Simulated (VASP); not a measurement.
VASP runs on Yb (fcc) share one base input (PBE GGA, plane waves, VASP's PBE PAW potentials (set 64)) and change the settings named in each case.

**INCAR**
```
# general
SYSTEM   =  Yb
PREC     =  Accurate
ENCUT    =  400
LREAL    =  .FALSE.
LASPH    =  .TRUE.

# electronic loop
EDIFF    =  1E-6
NELM     =  100
ALGO     =  Normal
LMAXMIX  =  6

# smearing
ISMEAR   =  1
SIGMA    =  0.1

# functional
GGA      =  PE

# ions
ISIF     =  2

# output
LWAVE    =  .FALSE.
LCHARG   =  .FALSE.
```

File KPOINTS:
```
Automatic mesh
0
Gamma
10 10 10
0 0 0
```

**POSCAR**
```
Yb
1
    0.0000000000     2.7948000000     2.7948000000
    2.7948000000     0.0000000000     2.7948000000
    2.7948000000     2.7948000000     0.0000000000
Yb
1
Direct
  0.0000000000   0.0000000000   0.0000000000
```

POTCAR, in this order: Yb_2 (PBE.64 set). Program: vasp_std.

| change | E(σ→0) (eV/atom) | −TS (eV) |
|---|---|---|
| base run | -1.4494 | -0.0013 |
| ISMEAR = 0, NELECT = 7.5, SIGMA = 0.05 | -1.9340 | -0.0015 |
| ISMEAR = 0, NELECT = 7.9, SIGMA = 0.05 | -1.5691 | -0.0010 |
| ISMEAR = 0, NELECT = 7.98, SIGMA = 0.05 | -1.4729 | -0.0024 |
| ISMEAR = 0, NELECT = 8.02, SIGMA = 0.05 | [?] | -0.0023 |
| ISMEAR = 0, NELECT = 8.1, SIGMA = 0.05 | [?] | -0.0021 |
| ISMEAR = 0, NELECT = 8.5, SIGMA = 0.05 | -0.8720 | -0.0009 |

Q: Complete the blanks.

A: 
- ISMEAR = 0, NELECT = 8.02, SIGMA = 0.05, E(σ→0) (eV/atom): -1.4259
- ISMEAR = 0, NELECT = 8.1, SIGMA = 0.05, E(σ→0) (eV/atom): -1.3328

The small −TS terms depend on the k-mesh, which was not varied here, so their scatter is no trend with charge.

Charged cells carry a uniform compensating background. Their total energies depend on the zero chosen for the average potential, so the fall in energy as electrons are removed doesn't mean that charged Yb is more stable. The 4f electrons are frozen in the core of the lanthanide potential, so the 4f levels are missing from the bands. In divalent Yb this shell is full and carries no moment.

Left out are runs that ran out of time, are held back, or changed the cell or the kind of run, fixed moments of cells without a moment, rows past the twelfth, gaps on odd meshes, pressures of charged cells and columns that move by less than the noise.

The crystal is elemental Yb in the fcc structure. The cell was not relaxed at this level.
